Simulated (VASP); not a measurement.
Method: PBE GGA, VASP's PBE PAW potentials (set 64) (plane waves; VASP 6.6.1).

A VASP calculation is set up with these files.

KPOINTS:
```
kpoints
0
G
  4 6 1
0 0 0
```

**POSCAR**
```
Sn(110) slab
1.0
  6.6554727062   0.0000000000   0.0000000000
  0.0000000000   4.7061299819   0.0000000000
  0.0000000000   0.0000000000  34.2093389434
Sn
16
Direct
  0.6250000000   0.5000000000   0.7407450000
  0.8750000000   0.0000000000   0.7407450000
  0.1250000000   0.0000000000   0.6719610000
  0.3750000000   0.5000000000   0.6719610000
  0.6250000000   0.5000000000   0.6031760000
  0.8750000000   0.0000000000   0.6031760000
  0.1250000000   0.0000000000   0.5343920000
  0.3750000000   0.5000000000   0.5343920000
  0.6250000000   0.5000000000   0.4656080000
  0.8750000000   0.0000000000   0.4656080000
  0.1250000000   0.0000000000   0.3968240000
  0.3750000000   0.5000000000   0.3968240000
  0.6250000000   0.5000000000   0.3280390000
  0.8750000000   0.0000000000   0.3280390000
  0.1250000000   0.0000000000   0.2592550000
  0.3750000000   0.5000000000   0.2592550000
```

INCAR:
```
LWAVE=.TRUE.
LREAL=.FALSE.
ALGO=Normal   # blocked Davidson
NELM=100
SYSTEM=Sn(110) slab
DIPOL=0.5 0.5 0.5
LCHARG=.FALSE.
IDIPOL=3
EDIFFG=-0.03   # ionic stop
ENCUT=400   # plane-wave cut-off (eV)
GGA=PE   # PBE
EDIFF=1E-5
LDIPOL=.TRUE.
PREC=Normal
NSW=50   # most ionic steps
LASPH=.TRUE.   # aspherical one-centre terms
NELMIN=4
SIGMA=0.1
ISIF=2   # forces and stress, cell fixed
LMAXMIX=4   # l cut-off of mixed one-centre charges
ISMEAR=1   # Methfessel-Paxton
IBRION=2   # conjugate gradients
```

POTCAR, in this order: Sn_d (PBE.64 set). Program: vasp_std.

### Question
What will the output report for the number of irreducible k-points (NKPTS), largest plane-wave count, number of space-group operations, FFT grid (NGX, NGY, NGZ)?

### Answer

```yaml
number of irreducible k-points (NKPTS): 12
largest_plane_wave_count: 19509
number_of_space_group_operations: 8
FFT grid (NGX, NGY, NGZ): 36 × 24 × 168
```

The cell is a thin slab with vacuum, built from Sn (diamond, grey tin, stable below 13 °C): (110) face.
